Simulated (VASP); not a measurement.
```yaml
crystal:
  lattice:
    - [1.56475, -2.71023, -0.05420]
    - [1.56475, 2.71023, 0.05420]
    - [0.00000, 0.10030, 5.01493]
  atoms:
    - { symbol: Al, position: [0.66667, 0.33333, 0.50012] }
    - { symbol: Al, position: [0.33333, 0.66667, 0.00012] }
    - { symbol: N, position: [0.66667, 0.33333, 0.88188] }
    - { symbol: N, position: [0.33333, 0.66667, 0.38188] }
```

These are PBE GGA, VASP's PBE PAW potentials (set 64) (plane waves; VASP) values and carry that method's errors. Run with 600 eV cut-off, 10×10×6 Γ-centred mesh, Gaussian smearing of 0.050 eV, potentials Al N.

Q: Give the stress tensor in GPa (positive for a compressed cell).

A: 
```
-0.13   0.00   0.00
 0.00  -0.16  -4.99
 0.00  -4.99   0.07
```
The pressure is its mean diagonal, -0.07 GPa.

The compound is AlN in the wurtzite structure. This cell was strained or had an atom moved on purpose.
